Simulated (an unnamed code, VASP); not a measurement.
# SiC (P6_3mc) in two plane-wave programs, part 2 of 2

Wanted: the spread between two codes on one cell, functional and k mesh. The cell is taken from a series of runs on this material, whose earlier steps may have relaxed, scaled, displaced or heated it; both programs get it as it stands.

VASP 6.6.1 and the unnamed code.

So far. Step 2 (VASP: single point, PBE, pair 1): The run ends at a pressure of -0.05 GPa, with forces up to 0.0016 eV/Å.

### Step 6. VASP: single point, PBE, pair 2

Level of this step: PBE; plane waves and PAW (Si, C) (VASP).

The same cell, functional, mesh and smearing now go to VASP, with its own data sets.

The input, INCAR:

```
SYSTEM = SiC
PREC = Accurate
ENCUT = 520
EDIFF = 1E-06
NELM = 120
ISMEAR = -1
SIGMA = 0.01
LREAL = Auto
ALGO = Normal
GGA = PE
NBANDS = 88
LORBIT = 11
LWAVE = .FALSE.
LCHARG = .FALSE.
ISIF = 2
ISYM = 2
LASPH = .TRUE.
GGA_COMPAT = .FALSE.
EFERMI = MIDGAP
KPAR = 4
```

The input, POSCAR:

```
SiC
1.0
    6.1882752969      0.0000000589      0.0000000000
   -3.0941376994      5.3592035833      0.0000000000
    0.0000000000      0.0000000000     10.1291987100
Si C
16 16
Direct
    0.0000000000      0.0000000000      0.4997503510
    0.1666666667      0.3333333333      0.2498045857
    0.3333333333      0.1666666667      0.7498045857
    0.0000000000      0.0000000000      0.9997503510
    0.0000000000      0.5000000000      0.4997503510
    0.1666666667      0.8333333333      0.2498045857
    0.3333333333      0.6666666667      0.7498045857
    0.0000000000      0.5000000000      0.9997503510
    0.5000000000      0.0000000000      0.4997503510
    0.6666666667      0.3333333333      0.2498045857
    0.8333333333      0.1666666667      0.7498045857
    0.5000000000      0.0000000000      0.9997503510
    0.5000000000      0.5000000000      0.4997503510
    0.6666666667      0.8333333333      0.2498045857
    0.8333333333      0.6666666667      0.7498045857
    0.5000000000      0.5000000000      0.9997503510
    0.0000000000      0.0000000000      0.1873899526
    0.0000000000      0.0000000000      0.6873899526
    0.1666666667      0.3333333333      0.4380551107
    0.3333333333      0.1666666667      0.9380551107
    0.0000000000      0.5000000000      0.1873899526
    0.0000000000      0.5000000000      0.6873899526
    0.1666666667      0.8333333333      0.4380551107
    0.3333333333      0.6666666667      0.9380551107
    0.5000000000      0.0000000000      0.1873899526
    0.5000000000      0.0000000000      0.6873899526
    0.6666666667      0.3333333333      0.4380551107
    0.8333333333      0.1666666667      0.9380551107
    0.5000000000      0.5000000000      0.1873899526
    0.5000000000      0.5000000000      0.6873899526
    0.6666666667      0.8333333333      0.4380551107
    0.8333333333      0.6666666667      0.9380551107
```

The input, KPOINTS:

```
Points of the shifted mesh
64
Reciprocal
 0.1250000000  0.1250000000  0.1250000000 1
 0.1250000000  0.1250000000  0.3750000000 1
 0.1250000000  0.1250000000  0.6250000000 1
 0.1250000000  0.1250000000  0.8750000000 1
 0.1250000000  0.3750000000  0.1250000000 1
 0.1250000000  0.3750000000  0.3750000000 1
 0.1250000000  0.3750000000  0.6250000000 1
 0.1250000000  0.3750000000  0.8750000000 1
 0.1250000000  0.6250000000  0.1250000000 1
 0.1250000000  0.6250000000  0.3750000000 1
 0.1250000000  0.6250000000  0.6250000000 1
 0.1250000000  0.6250000000  0.8750000000 1
 0.1250000000  0.8750000000  0.1250000000 1
 0.1250000000  0.8750000000  0.3750000000 1
 0.1250000000  0.8750000000  0.6250000000 1
 0.1250000000  0.8750000000  0.8750000000 1
 0.3750000000  0.1250000000  0.1250000000 1
 0.3750000000  0.1250000000  0.3750000000 1
 0.3750000000  0.1250000000  0.6250000000 1
 0.3750000000  0.1250000000  0.8750000000 1
 0.3750000000  0.3750000000  0.1250000000 1
 0.3750000000  0.3750000000  0.3750000000 1
 0.3750000000  0.3750000000  0.6250000000 1
 0.3750000000  0.3750000000  0.8750000000 1
 0.3750000000  0.6250000000  0.1250000000 1
 0.3750000000  0.6250000000  0.3750000000 1
 0.3750000000  0.6250000000  0.6250000000 1
 0.3750000000  0.6250000000  0.8750000000 1
 0.3750000000  0.8750000000  0.1250000000 1
 0.3750000000  0.8750000000  0.3750000000 1
 0.3750000000  0.8750000000  0.6250000000 1
 0.3750000000  0.8750000000  0.8750000000 1
 0.6250000000  0.1250000000  0.1250000000 1
 0.6250000000  0.1250000000  0.3750000000 1
 0.6250000000  0.1250000000  0.6250000000 1
 0.6250000000  0.1250000000  0.8750000000 1
 0.6250000000  0.3750000000  0.1250000000 1
 0.6250000000  0.3750000000  0.3750000000 1
 0.6250000000  0.3750000000  0.6250000000 1
 0.6250000000  0.3750000000  0.8750000000 1
 0.6250000000  0.6250000000  0.1250000000 1
 0.6250000000  0.6250000000  0.3750000000 1
 0.6250000000  0.6250000000  0.6250000000 1
 0.6250000000  0.6250000000  0.8750000000 1
 0.6250000000  0.8750000000  0.1250000000 1
 0.6250000000  0.8750000000  0.3750000000 1
 0.6250000000  0.8750000000  0.6250000000 1
 0.6250000000  0.8750000000  0.8750000000 1
 0.8750000000  0.1250000000  0.1250000000 1
 0.8750000000  0.1250000000  0.3750000000 1
 0.8750000000  0.1250000000  0.6250000000 1
 0.8750000000  0.1250000000  0.8750000000 1
 0.8750000000  0.3750000000  0.1250000000 1
 0.8750000000  0.3750000000  0.3750000000 1
 0.8750000000  0.3750000000  0.6250000000 1
 0.8750000000  0.3750000000  0.8750000000 1
 0.8750000000  0.6250000000  0.1250000000 1
 0.8750000000  0.6250000000  0.3750000000 1
 0.8750000000  0.6250000000  0.6250000000 1
 0.8750000000  0.6250000000  0.8750000000 1
 0.8750000000  0.8750000000  0.1250000000 1
 0.8750000000  0.8750000000  0.3750000000 1
 0.8750000000  0.8750000000  0.6250000000 1
 0.8750000000  0.8750000000  0.8750000000 1
```

Potentials, in the order of the species: Si and C (PBE family, release 64).

The run is started by

```sh
$ mpirun -np 4 vasp_std
```

Numbers of over 12 decimals in the logs are rounded to 6 here.

The program printed:

```text
[banner, memory and clock lines left out]
running    4 mpi-ranks, on    1 nodes
[...]
LDA part: xc-table for (Slater+PW92), standard interpolation
 POSCAR, INCAR and KPOINTS ok, starting setup
[...]
entering main loop
       N       E                     dE             d eps       ncg     rms          rms(c)
DAV:   1     0.382936660513E+03    0.38294E+03   -0.58290E+04 11264   0.131E+03
DAV:   2    -0.229264851561E+03   -0.61220E+03   -0.57766E+03 14152   0.231E+02
DAV:   3    -0.269200289625E+03   -0.39935E+02   -0.39563E+02 13936   0.563E+01
DAV:   4    -0.270026793922E+03   -0.82650E+00   -0.82336E+00 13872   0.896E+00
[...]
DAV:  12    -0.241016564275E+03   -0.84781E-05   -0.40415E-05 13824   0.188E-02    0.127E-02
DAV:  13    -0.241016567920E+03   -0.36452E-05   -0.25990E-06 10568   0.509E-03    0.304E-03
DAV:  14    -0.241016568848E+03   -0.92845E-06   -0.27840E-07  7464   0.169E-03
   1 F= -.24101657E+03 E0= -.24101657E+03  d E =0.000000E+00
```

From OUTCAR (step 6):

```text
  Total        0.0135370      0.0135370     -0.3928731      0.0000000     -0.0000000      0.0000000
  in kB        0.0645634      0.0645634     -1.8737772      0.0000000     -0.0000000      0.0000000
  external PRESSURE =      -0.5815501 kB  Pullay stress =       0.0000000 kB

 POSITION                                       TOTAL-FORCE (eV/Angst)
 -----------------------------------------------------------------------------------
      0.00000      0.00000      5.06207        -0.000000      0.000000      0.037508
     -0.00000      1.78640      2.53032         0.000000     -0.000000      0.036858
      1.54707      0.89320      7.59492        -0.000000     -0.000000      0.036858
      0.00000      0.00000     10.12667         0.000000      0.000000      0.037508
     -1.54707      2.67960      5.06207        -0.000000      0.000000      0.037508
     -1.54707      4.46600      2.53032         0.000000     -0.000000      0.036858
     -0.00000      3.57280      7.59492        -0.000000     -0.000000      0.036858
     -1.54707      2.67960     10.12667        -0.000000     -0.000000      0.037508
      3.09414      0.00000      5.06207        -0.000000      0.000000      0.037508
      3.09414      1.78640      2.53032         0.000000     -0.000000      0.036858
      4.64121      0.89320      7.59492        -0.000000     -0.000000      0.036858
      3.09414      0.00000     10.12667        -0.000000     -0.000000      0.037508
      1.54707      2.67960      5.06207        -0.000000      0.000000      0.037508
      1.54707      4.46600      2.53032        -0.000000      0.000000      0.036858
[...]
-----------------------------------------------------------------------------------
    total drift:                               -0.000000     -0.000000     -0.021877

  FREE ENERGIE OF THE ION-ELECTRON SYSTEM (eV)
  ---------------------------------------------------
  free  energy   TOTEN  =      -241.0165688481 eV

  energy  without entropy=     -241.0165688481  energy(sigma->0) =     -241.01656885

[... 3 further parts left out ...]
[key lines of the parts left out:]
E-fermi :   9.1861
```

The run ends at a pressure of -0.06 GPa, with forces up to 0.039 eV/Å.

### Step 7. Differences

What differs besides the data sets and the points named for the pairs above, as far as they apply: the cutoff is 420 eV in the unnamed code and 520 eV in VASP (PREC = Accurate, projectors in real space). Total energies have different zeros and are not compared.

Compared:

| quantity | unnamed code | VASP | difference |
| --- | --- | --- | --- |
| gap on the k mesh (eV) | 2.449 | 2.448 | +0.001 |

Forces on 10 of the 32 atoms, those with the largest forces and the largest differences (eV/Å; atoms numbered as in POSCAR):

| atom | unnamed code x, y, z | VASP x, y, z |
| --- | --- | --- |
| C19 | 0.001, 0.000, -0.040 | 0.000, 0.000, -0.039 |
| C23 | 0.001, 0.000, -0.040 | 0.000, 0.000, -0.039 |
| C24 | -0.001, 0.000, -0.040 | 0.000, 0.000, -0.039 |
| C25 | 0.000, 0.000, -0.033 | 0.000, 0.000, -0.035 |
| C26 | 0.000, 0.000, -0.033 | 0.000, 0.000, -0.035 |
| C27 | 0.001, 0.000, -0.040 | 0.000, 0.000, -0.039 |
| C28 | -0.001, 0.000, -0.040 | 0.000, 0.000, -0.039 |
| C30 | 0.000, 0.000, -0.033 | 0.000, 0.000, -0.035 |
| C31 | 0.001, 0.000, -0.040 | 0.000, 0.000, -0.039 |
| C32 | -0.001, 0.000, -0.040 | 0.000, 0.000, -0.039 |

The forces differ by 0.8 meV/Å r.m.s., which is 3.9 % of the r.m.s. force of 0.021 eV/Å (both taken over all components). A gap on the mesh is an upper bound, since the band edges may lie between its points.

### Step 8. Results

```json
{
  "difference in gap on the k mesh (single point, PBE, pair 1)": "0.0013 eV",
  "difference in gap on the k mesh (single point, PBE, pair 2)": "0.0013 eV"
}
```

The difference in gap on the k mesh is 0.0013 eV (single point, PBE, pair 1), within the 0.08 eV picked in this series as the mark of a large difference. Such differences can come from data sets, numerical settings and the points named under the comparisons, not from the functional's error against experiment.

[Lines on the potential files, build, host, timing and source positions are cut from VASP's logs without a mark.]

[Logs are printed without paths, hosts, clocks, repeated set-up lines and the standing remarks that a program may print on its own settings, such as how far it seeks lower states.]

[Hosts, paths, dates, database ids (printed as entryN), source tags and the programs' standing remarks are cut or masked in the printed files.]

[VASP runs that did not converge can be left out without a line of their own.]
